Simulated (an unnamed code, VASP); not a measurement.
## SnTe in two plane-wave programs

One calculation is typed for both programs; each brings its own data sets. How far apart do they land? The cell is taken from a series of runs on this material, whose earlier steps may have relaxed, scaled, displaced or heated it; both programs get it as it stands.

Method: plane waves, with VASP 6.6.1 beside it; PBE and PBE, spin-orbit coupling, in the unnamed code.

### Step 1. The structure

The cell holds 12 atoms: 6 Sn and 6 Te. Its edges and angles: a = 4.652 Å, b = 4.501 Å, c = 53.500 Å, α = 90.0°, β = 90.0°, γ = 90.0°. Vacuum lies along c.

### Step 2. The unnamed code: single point, PBE

The unnamed code runs on its PAW soft_1 files.

With cell and atoms fixed, the geometry can't cause a difference; cores, projectors, grids and the points listed under the comparison can.

input.yaml

```yaml
crystal:
  lattice:
    - [4.6516617179, 0.0, 0.0]
    - [0.0, 4.5012609726, 0.0]
    - [0.0, 0.0, 53.5]
  atoms:
    - { symbol: Sn, position: [0.0794485047, 0.25, 0.3586322393] }
    - { symbol: Sn, position: [0.5790509245, 0.75, 0.4145226432] }
    - { symbol: Te, position: [0.5205384557, 0.75, 0.359492056] }
    - { symbol: Te, position: [0.0186134616, 0.25, 0.4131505321] }
    - { symbol: Sn, position: [0.9240220555, 0.75, 0.5292745012] }
    - { symbol: Sn, position: [0.4240220555, 0.25, 0.4707254988] }
    - { symbol: Te, position: [0.488326598, 0.25, 0.525615315] }
    - { symbol: Te, position: [0.988326598, 0.75, 0.474384685] }
    - { symbol: Sn, position: [0.0790509245, 0.25, 0.5854773568] }
    - { symbol: Sn, position: [0.5794485047, 0.75, 0.6413677607] }
    - { symbol: Te, position: [0.5186134616, 0.75, 0.5868494679] }
    - { symbol: Te, position: [0.0205384557, 0.25, 0.640507944] }
  periodic: [true, true, false]
kpoints:
  mp_grid: { grid: [4, 4, 1] }
  band_path:
    path: [[0, 0, 0], [0.5, 0, 0], [0.5, 0.5, 0], [0, 0.5, 0], [0, 0, 0]]
    npoints: 10
hamiltonian:
  xc: pbe
  pseudopotentials: { kind: paw, paw: { folder: soft_1 } }
scf:
  occupations: { method: fermi_dirac, width: 0.02 }
  n_extra_bands: 8
output:
  eigenvalues: true
  forces: true
  stress: true
  write_density: true
  write_potential: true
  elf: true
  volumetric_format: npy
```

Command:

```
$ dft run input.yaml --threads 3 --pin off --max-ram 92160MiB --backend cuda --events-out ev --progress --plain --runs-dir out --devices 1 --max-vram 13GiB
```

Numbers of over 12 decimals in the logs are rounded to 6 here.

What it wrote:

```text
scf.n_extra_bands = 8 over 90 filled bands (N_el = 180.0): the run solves 98 bands
GPUs: using 1 of 1 available (devices: 1).
Engine: dft, x86_64-unknown-linux-gnu
Pseudopotentials: kind: paw
Pseudopotential: Sn, paw, valence charge 14, recommended cutoff 420 eV (normal), soft_1/Sn.paw
Pseudopotential: Te, paw, valence charge 16, recommended cutoff 420 eV (normal), soft_1/Te.paw
Functional definition: PBE
  parameter kappa = 0.804
  parameter beta = 0.066725
  exchange = pbe_x(kappa = kappa, mu = beta*pi^2/3)
  correlation = pbe_c(beta = beta)
device memory: the entry about to start is reckoned to put 8.1 GiB on a device that reports 46.5 GiB free (of which the cap on the GPU budget leaves the run 13.0 GiB)
GPU FFT provider: cuFFT
GPU libraries: cuBLAS 13.8.2, cuFFT 12.4.0, cuSOLVER 12.3.4
Crystal: 12 atoms, lattice volume = 1120.201 Å³
Basis set: ecut = 420 eV, 21915 PW (Γ), exchange–correlation on 64×64×720 points (8 copies of the dense FFT grid, shifted against one another)
Bands: 98, of which v1, the nominal top of the filled ones, is band 90 counted from 1 (89 counted from 0)
Symmetry: 4 space group operations
Space group: Pmn21 (ITA 31), of the structure as read, at distance tolerance 1.0e-4 Å
k-points: 9 of 16 (time reversal used)
Non-local potential: Sn, projectors of the file, l = 0: 2, l = 1: 2, l = 2: 2, l = 3: 1
Non-local potential: Te, projectors of the file, l = 0: 2, l = 1: 2, l = 2: 2, l = 3: 1
PAW form: soft (Blöchl's): semilocal exchange-correlation on the pseudo side does not see the compensation charge
PAW one-centre angular grid: Sn, 590 points (default); XC on 64 Gauss nodes
PAW one-centre angular grid: Te, 590 points (default); XC on 64 Gauss nodes
Initial density: superposition of atomic densities (neutral atoms: chi_scale 0, normalization atom)
Initial wavefunctions: pseudopotential atomic-orbital guess
GPU buffer pool allocated for 368640 grid points (all kernels)
GPU transforms: local potential and band sums: pruned to the plane-wave sphere, on 32×32×360
Functional: x = pbe(κ = 0.804, μ = 0.219515), c = pbe(β = 0.066725)
iter 1 solved again at ethr=1.09e-3 eV; its pass at ethr=3.10e-3 eV (dr2=1.97e0 eV) is discarded
SCF iter   1: F=—  HF=-78029.430900 eV  |F-HF|=—  |Δ(HF+E_count)|=         —  Δρ=9.44e-3  dr2=1.97e0  ethr=1.09e-3  ⟨swp⟩=1.8  Hψ=6188  notcnv=0
preconditioner: auto → Resta (q_TF=auto, 2.012 Å⁻¹)  ε∞=2.6  [insulator: Δε(μ)=1.146 eV  Ē_g=6.901 eV  σ=0.020 eV  W_gap=1.00  n_scr=170 (ndim 8)  ℏωp=8.6 eV  f_vac=0.637  D(μ)=0.00/eV (n_scr^D=0)  ε∞_Penn≈2.6  vacuum switching on, ρ_ref=3.5e-3 e/Å³]
SCF iter   2: F=—  HF=-78029.042475 eV  |F-HF|=—  |Δ(HF+E_count)|=   3.88e-1  Δρ=4.65e-3  dr2=3.92e-1  ethr=1.09e-3  ⟨swp⟩=3.9  Hψ=1573  notcnv=0  defer=5
SCF iter   3: F=—  HF=-78029.091500 eV  |F-HF|=—  |Δ(HF+E_count)|=   4.90e-2  Δρ=2.56e-3  dr2=1.06e0  ethr=2.18e-4  ⟨swp⟩=4.4  Hψ=1577  notcnv=0  defer=25  recentre
SCF iter   4: F=—  HF=-78029.020642 eV  |F-HF|=—  |Δ(HF+E_count)|=   7.09e-2  Δρ=1.43e-3  dr2=5.79e-2  ethr=2.18e-4  ⟨swp⟩=4.3  Hψ=1473  notcnv=0  defer=20
SCF iter   5: F=—  HF=-78029.020639 eV  |F-HF|=—  |Δ(HF+E_count)|=   2.97e-6  Δρ=2.44e-4  dr2=1.05e-3  ethr=3.22e-5  ⟨swp⟩=3.3  Hψ=1403  notcnv=0  defer=20
SCF iter   6: F=—  HF=-78029.020850 eV  |F-HF|=—  |Δ(HF+E_count)|=   2.11e-4  Δρ=1.13e-4  dr2=1.71e-4  ethr=5.84e-7  ⟨swp⟩=3.0  Hψ=1804  notcnv=0  defer=20
SCF iter   7: F=—  HF=-78029.020674 eV  |F-HF|=—  |Δ(HF+E_count)|=   1.76e-4  Δρ=2.85e-5  dr2=1.25e-5  ethr=9.50e-8  ⟨swp⟩=3.0  Hψ=1642  notcnv=0  defer=20
SCF iter   8: F=—  HF=-78029.021935 eV  |F-HF|=—  |Δ(HF+E_count)|=   1.26e-3  Δρ=9.34e-6  dr2=1.80e-6  ethr=6.94e-9  ⟨swp⟩=3.0  Hψ=1844  notcnv=0  defer=20
SCF iter   9: F=—  HF=-78029.021935 eV  |F-HF|=—  |Δ(HF+E_count)|=   2.79e-7  Δρ=3.48e-6  dr2=3.57e-7  ethr=1.00e-9  ⟨swp⟩=3.0  Hψ=1941  notcnv=0  defer=20
SCF iter  10: F=-78029.021935 eV  HF=-78029.021935 eV  |F-HF|=3.03e-8  |Δ(HF+E_count)|=   3.41e-9  Δρ=1.25e-6  dr2=5.40e-8  ethr=5.56e-11  ⟨swp⟩=26.1  Hψ=10782  notcnv=0
SCF 1 converged in 10 iterations: F = -78029.021935 eV  dr2 = 5.40e-8
  greatest PAW one-centre occupation: 0.998 electrons in one spin orbital (limit 2), on the Te atom at site 3 (counted from 0), in its partial waves of l = 2
device memory: the entry about to start is reckoned to put 6.8 GiB on a device that reports 47.9 GiB free (of which the cap on the GPU budget leaves the run 13.0 GiB)
NSCF: frozen V_eff on 41 k-points
SCF converged after 10 iterations
Free energy (F): -78029.021935 eV
Harris-Foulkes:  -78029.021935 eV  (|F-HF|=3.03e-8)
Internal energy: -78029.021935 eV  (E = F + TS)
E sigma→0 (E₀):  -78029.021935 eV
Fermi energy:    -4.036643 eV
--- Per-component energies (eV) ---
  E_band       = -4529.200469
  E_kinetic    = 2027.889346
  E_local      = -1050162.742953  (includes V_loc(G=0)·N_el)
  E_nonlocal   = 1266.681664
  E_hartree    = 523867.937041
  E_xc         = -1485.895077
  E_vxc        = -1086.435144  (∫ρ·V_xc dr)
  E_paw        = -54239.212710  (= ΣΔE_a)
  E_vpaw       = -4310.538891  (= ΣTr[D̂ρ^β])
  E_aug_tail   = 0.002304  (compensation charges beyond the density's cutoff)
  E_ewald      = 500696.318452
  E_smearing   = -0.000000  (= −TS)
  E_closure    = 0.000000  (closes the sum)
  Σ components = -78029.021935   (vs F -78029.021935, Δ=0.00e0)
--- Forces (eV/Å), atoms counted from 1 ---
  atom   1  Sn    -0.01337477     0.00000000     0.02630028
  atom   2  Sn     0.00411569     0.00000000    -0.04511457
  atom   3  Te     0.00853631     0.00000000    -0.07350693
  atom   4  Te     0.00090932     0.00000000    -0.11297019
  atom   5  Sn    -0.00594612     0.00000000     0.00812423
  atom   6  Sn    -0.00594612     0.00000000    -0.00812423
  atom   7  Te     0.00575679     0.00000000    -0.01733004
  atom   8  Te     0.00575679     0.00000000     0.01733004
  atom   9  Sn     0.00411569     0.00000000     0.04511457
  atom  10  Sn    -0.01337477     0.00000000    -0.02630028
  atom  11  Te     0.00090932     0.00000000     0.11297019
  atom  12  Te     0.00853631     0.00000000     0.07350693
  max |Σ_I F_I| component: 5.53e-6 eV/Å
--- 2D stress c σ (N/m, compression-positive) ---
        1.356060       0.000000       0.000000
        0.000000       1.808478       0.000000
        0.000000       0.000000       0.000000
  P = ½ c Tr σ = 1.5823 N/m
--- Band table (eV; the first three rows and the last of 9) ---
  k-point 0: bands = [... 86 lower, -5.6627, -4.9905, -4.7490, -4.7124, -3.5609, -2.5998, -1.8042 (-1.8042°), -1.6973 (-1.6973°), ... 4 higher]
  k-point 1: bands = [... 86 lower, -5.0980, -5.0373, -4.8076, -4.7516, -3.3576, -2.9703, -2.5665, -2.4847, ... 4 higher]
  k-point 2: bands = [... 86 lower, -5.0235, -5.0235, -4.7687, -4.7687, -3.3337, -3.3337, -3.1301, -3.1301, ... 4 higher]
  k-point 8: bands = [... 86 lower, -5.7837, -5.7837, -5.6696, -5.6696, -1.9430, -1.9430, -1.8799, -1.8799, ... 4 higher]
  ° read free of the cell's end (the report's vacuum.weakly_bound_levels)
```

The job ended after 20 s (1 × NVIDIA H100 80GB HBM3 (shared by up to 6 runs) with 3 threads of AMD EPYC 7R13 (Zen 3), shared host; peak memory 1.6 GiB).

In the SCF lines HF is the Harris–Foulkes energy and dr2 the Hartree energy of the density residual, in eV; the loop may stop once dr2 is under the threshold and the program's other checks hold. Hψ counts applications of the Hamiltonian.

### Step 3. VASP: single point, PBE

The same cell, functional, mesh and smearing now go to VASP, with its own data sets.

Lines of VASP's logs that name or quote its potential files are left out.

INCAR

```
SYSTEM = SnTe
PREC = Accurate
ENCUT = 400
EDIFF = 1E-06
NELM = 120
ISMEAR = -1
SIGMA = 0.02
LREAL = .FALSE.
ALGO = Normal
GGA = PE
NBANDS = 74
LORBIT = 11
LWAVE = .FALSE.
LCHARG = .FALSE.
ISIF = 2
LDIPOL = .TRUE.
IDIPOL = 3
DIPOL = 0.5 0.5 0.5
LVHAR = .TRUE.
LASPH = .TRUE.
GGA_COMPAT = .FALSE.
EFERMI = MIDGAP
NELMDL = -8
KPAR = 2
```

POSCAR

```
SnTe
1.0
    4.6516617179      0.0000000000      0.0000000000
    0.0000000000      4.5012609726      0.0000000000
    0.0000000000      0.0000000000     53.5000000000
Sn Te
6 6
Direct
    0.0794485047      0.2500000000      0.3586322393
    0.5790509245      0.7500000000      0.4145226432
    0.9240220555      0.7500000000      0.5292745012
    0.4240220555      0.2500000000      0.4707254988
    0.0790509245      0.2500000000      0.5854773568
    0.5794485047      0.7500000000      0.6413677607
    0.5205384557      0.7500000000      0.3594920560
    0.0186134616      0.2500000000      0.4131505321
    0.4883265980      0.2500000000      0.5256153150
    0.9883265980      0.7500000000      0.4743846850
    0.5186134616      0.7500000000      0.5868494679
    0.0205384557      0.2500000000      0.6405079440
```

KPOINTS

```
Automatic mesh
0
Gamma
4 4 1
0 0 0
```

Potentials, in the order of the species: Sn_d and Te (PBE family, release 64).

Command:

```
$ mpirun -np 2 vasp_std
```

What it wrote:

```text
[banner, memory and clock lines left out]
running    2 mpi-ranks, on    1 nodes
 distrk:  each k-point on    1 cores,    2 groups
 distr:  one band on    1 cores,    1 groups

 POSCAR found type information on POSCAR SnTe
 POSCAR found :  2 types and      12 ions
 LDA part: xc-table for (Slater+PW92), standard interpolation
|                                                                             |
|           W    W    AA    RRRRR   N    N  II  N    N   GGGG   !!!           |
|           W    W   A  A   R    R  NN   N  II  NN   N  G    G  !!!           |
|           W    W  A    A  R    R  N N  N  II  N N  N  G       !!!           |
|           W WW W  AAAAAA  RRRRR   N  N N  II  N  N N  G  GGG   !            |
|           WW  WW  A    A  R   R   N   NN  II  N   NN  G    G                |
|           W    W  A    A  R    R  N    N  II  N    N   GGGG   !!!           |
|                                                                             |
|     One of the lattice vectors is very long (>50 A), but AMIN is rather     |
|     large. This can spoil convergence since charge sloshing might occur     |
|     along the long lattice vector. If problems with convergence are         |
|     observed, try to decrease AMIN to a smaller value (e.g. 0.01).          |
|     Note: This warning only applies if the self-consistency cycle is        |
|     used.                                                                   |
|                                                                             |

 POSCAR, INCAR and KPOINTS ok, starting setup
 FFT: planning ... GRIDC
 FFT: planning ... GRID_SOFT
 FFT: planning ... GRID
 WAVECAR not read
 entering main loop
       N       E                     dE             d eps       ncg     rms          rms(c)
DAV:   1     0.900114538246E+03    0.90011E+03   -0.46219E+04  1644   0.115E+03
DAV:   2     0.539483160234E+02   -0.84617E+03   -0.82909E+03  1578   0.292E+02
DAV:   3    -0.405587863314E+02   -0.94507E+02   -0.92931E+02  1594   0.121E+02
DAV:   4    -0.451277210009E+02   -0.45689E+01   -0.45445E+01  1624   0.293E+01
DAV:   5    -0.453125605466E+02   -0.18484E+00   -0.18459E+00  1920   0.539E+00
DAV:   6    -0.453177189030E+02   -0.51584E-02   -0.51575E-02  1992   0.869E-01
DAV:   7    -0.453178804557E+02   -0.16155E-03   -0.16154E-03  2096   0.141E-01
DAV:   8    -0.453178845819E+02   -0.41262E-05   -0.41260E-05  1976   0.239E-02    0.109E+01
DAV:   9    -0.448844564152E+02    0.43343E+00   -0.78684E-01  1624   0.408E+00    0.724E+00
DAV:  10    -0.448961905267E+02   -0.11734E-01   -0.70923E-01  1844   0.297E+00    0.133E+00
DAV:  11    -0.448650380768E+02    0.31152E-01   -0.11061E-01  1546   0.172E+00    0.110E+00
DAV:  12    -0.448636328411E+02    0.14052E-02   -0.20387E-02  1464   0.568E-01    0.782E-01
DAV:  13    -0.448622133352E+02    0.14195E-02   -0.36749E-03  1578   0.661E-01    0.189E-01
DAV:  14    -0.448608901485E+02    0.13232E-02   -0.44032E-03  1620   0.365E-01    0.119E-01
[...]
DAV:  28    -0.448616932610E+02   -0.18866E-04   -0.84147E-07   978   0.820E-03    0.666E-03
DAV:  29    -0.448616969933E+02   -0.37323E-05   -0.16688E-07   944   0.291E-03    0.987E-04
DAV:  30    -0.448617027928E+02   -0.57996E-05   -0.21044E-07   904   0.178E-03    0.359E-03
DAV:  31    -0.448617069092E+02   -0.41164E-05   -0.79131E-08   934   0.265E-03    0.783E-04
DAV:  32    -0.448617089891E+02   -0.20799E-05   -0.38870E-08   890   0.907E-04    0.998E-04
DAV:  33    -0.448617114449E+02   -0.24558E-05   -0.30731E-08   858   0.124E-03    0.260E-04
DAV:  34    -0.448617127211E+02   -0.12762E-05   -0.11921E-08   878   0.378E-04    0.178E-04
DAV:  35    -0.448617133348E+02   -0.61374E-06    0.14110E-09   830   0.275E-04
   1 F= -.44861713E+02 E0= -.44861713E+02  d E =-.954081E-11
```

Parts of OUTCAR (step 3):

```text
ion  position               nearest neighbor table
   1  0.079  0.250  0.359-   8 2.93   7 3.05   7 3.05   7 3.44   7 3.44
   2  0.579  0.750  0.415-   7 2.96   8 3.04   8 3.04   8 3.44   8 3.44
   3  0.924  0.750  0.529-  10 2.95   9 3.03   9 3.03   9 3.46   9 3.46  11 3.61
   4  0.424  0.250  0.471-   9 2.95  10 3.03  10 3.03  10 3.46  10 3.46   8 3.61
   5  0.079  0.250  0.585-  12 2.96  11 3.04  11 3.04  11 3.44  11 3.44
   6  0.579  0.750  0.641-  11 2.93  12 3.05  12 3.05  12 3.44  12 3.44
   7  0.521  0.750  0.359-   2 2.96   1 3.05   1 3.05   1 3.44   1 3.44
   8  0.019  0.250  0.413-   1 2.93   2 3.04   2 3.04   2 3.44   2 3.44   4 3.61
   9  0.488  0.250  0.526-   4 2.95   3 3.03   3 3.03   3 3.46   3 3.46
  10  0.988  0.750  0.474-   3 2.95   4 3.03   4 3.03   4 3.46   4 3.46
  11  0.519  0.750  0.587-   6 2.93   5 3.04   5 3.04   5 3.44   5 3.44   3 3.61
  12  0.021  0.250  0.641-   5 2.96   6 3.05   6 3.05   6 3.44   6 3.44

  LATTYP: Found a simple orthorhombic cell.
 ALAT       =     4.5012609726
 B/A-ratio  =     1.0334130250
 C/A-ratio  =    11.8855583637

 Subroutine GETGRP returns: Found  4 space group operations
 (whereof  1 operations were pure point group operations)

The static configuration has the point symmetry C_1 .
 The point group associated with its full space group is C_2v.

 Found      9 irreducible k-points:

   k-points           NKPTS =      9   k-points in BZ     NKDIM =      9   number of bands    NBANDS=     74

   dimension x,y,z NGX =    30 NGY =   30 NGZ =  350
   dimension x,y,z NGXF=    60 NGYF=   60 NGZF=  700

   ENCUT  =  400.0 eV  29.40 Ry    5.42 a.u.   7.59  7.34 87.24*2*pi/ulx,y,z

   NELECT =     120.0000    total number of electrons

 k-points in reciprocal lattice and weights: Automatic mesh
   0.00000000  0.00000000  0.00000000       0.062
   0.25000000  0.00000000  0.00000000       0.125
   0.50000000  0.00000000  0.00000000       0.062
   0.00000000  0.25000000  0.00000000       0.125
   0.25000000  0.25000000  0.00000000       0.250
   0.50000000  0.25000000  0.00000000       0.125
   0.00000000  0.50000000  0.00000000       0.062
   0.25000000  0.50000000  0.00000000       0.125
   0.50000000  0.50000000  0.00000000       0.062

 dipolmoment           0.000000      0.000000     -0.000000 electrons x Angstroem

 average (electrostatic) potential at core
       1-107.7041       2-107.7579       3-107.7280       4-107.7280       5-107.7579
       6-107.7041       7 -94.8116       8 -94.9342       9 -94.8810      10 -94.8810
      11 -94.9342      12 -94.8116

 E-fermi :  -0.4687

 k-point     1 :       0.0000    0.0000    0.0000
  band No.  band energies     occupation
    ...
     56      -2.2431      2.00000
     57      -2.0905      2.00000
     58      -1.4131      2.00000
     59      -1.1696      2.00000
     60      -1.1332      2.00000
     61       0.0095      0.00000
     62       0.9703      0.00000
     63       1.7592      0.00000
     64       1.8660      0.00000
     65       2.0237      0.00000
    ...

 k-point     2 :       0.2500    0.0000    0.0000
  band No.  band energies     occupation
    ...
     56      -1.8204      2.00000
     57      -1.5432      2.00000
     58      -1.4150      2.00000
     59      -1.1021      2.00000
     60      -1.0634      2.00000
     61       0.0344      0.00000
     62       0.8381      0.00000
     63       1.0200      0.00000
     64       1.1168      0.00000
     65       1.1366      0.00000
    ...

 k-point     3 :       0.5000    0.0000    0.0000
  band No.  band energies     occupation
    ...
     56      -1.3814      2.00000
     57      -1.0628      2.00000
     58      -1.0628      2.00000
     59      -0.9470      2.00000
     60      -0.9470      2.00000
     61       0.1989      0.00000
     62       0.1989      0.00000
     63       0.2439      0.00000
     64       0.2439      0.00000
     65       0.5830      0.00000
    ...

  Total        1.6933504      2.3133898      2.1800467      0.0000000      0.0000000      0.0000000
  in kB        2.4219285      3.3087451      3.1180299      0.0000000      0.0000000      0.0000000
  external PRESSURE =       2.9495678 kB  Pullay stress =       0.0000000 kB

  energy-cutoff  :      400.00
  volume of cell :     1120.20
      direct lattice vectors                 reciprocal lattice vectors
     4.651661718  0.000000000  0.000000000     0.214976940  0.000000000  0.000000000
     0.000000000  4.501260973  0.000000000     0.000000000  0.222159969  0.000000000
     0.000000000  0.000000000 53.500000000     0.000000000  0.000000000  0.018691589

 POSITION                                       TOTAL-FORCE (eV/Angst)
 -----------------------------------------------------------------------------------
      0.36957      1.12532     19.18682        -0.020213     -0.000000      0.015238
      2.69355      3.37595     22.17696        -0.001104      0.000000     -0.035354
      4.29824      3.37595     28.31619        -0.000364      0.000000      0.019562
      1.97241      1.12532     25.18381        -0.000364      0.000000     -0.019562
      0.36772      1.12532     31.32304        -0.001104      0.000000      0.035354
      2.69540      3.37595     34.31318        -0.020213      0.000000     -0.015238
      2.42137      3.37595     19.23282         0.015529     -0.000000     -0.082195
      0.08658      1.12532     22.10355         0.007606      0.000000     -0.101933
      2.27153      1.12532     28.12042        -0.001453      0.000000     -0.008678
      4.59736      3.37595     25.37958        -0.001453      0.000000      0.008678
      2.41241      3.37595     31.39645         0.007606      0.000000      0.101933
      0.09554      1.12532     34.26718         0.015529     -0.000000      0.082195
 -----------------------------------------------------------------------------------
    total drift:                                0.003021      0.000000     -0.000021

  FREE ENERGIE OF THE ION-ELECTRON SYSTEM (eV)
  ---------------------------------------------------
  free  energy   TOTEN  =       -44.8617133348 eV

  energy  without entropy=      -44.8617133348  energy(sigma->0) =      -44.86171333

 vacuum level on the upper side and lower side of the slab         3.574         3.574

 total charge
# of ion       s       p       d       tot
------------------------------------------
    1        1.353   0.764   9.973  12.091
    2        1.348   0.757   9.979  12.084
    3        1.346   0.764   9.979  12.089
    4        1.346   0.764   9.979  12.089
    5        1.348   0.757   9.979  12.084
    6        1.353   0.764   9.973  12.091
    7        1.383   1.972   0.023   3.377
    8        1.386   1.965   0.028   3.378
    9        1.385   1.967   0.026   3.378
   10        1.385   1.967   0.026   3.378
   11        1.386   1.965   0.028   3.378
   12        1.383   1.972   0.023   3.377
--------------------------------------------------
tot         16.402  16.377  60.013  92.793

[... 3 further parts left out ...]
```

(Continued in part 2 of 2.)

[Lines on the potential files, build, host, timing and source positions are cut from VASP's logs without a mark.]

[Logs are printed without paths, hosts, clocks, repeated set-up lines and the standing remarks that a program may print on its own settings, such as how far it seeks lower states.]

[Hosts, paths, dates, database ids (printed as entryN), source tags and the programs' standing remarks are cut or masked in the printed files.]

[VASP runs that did not converge can be left out without a line of their own.]
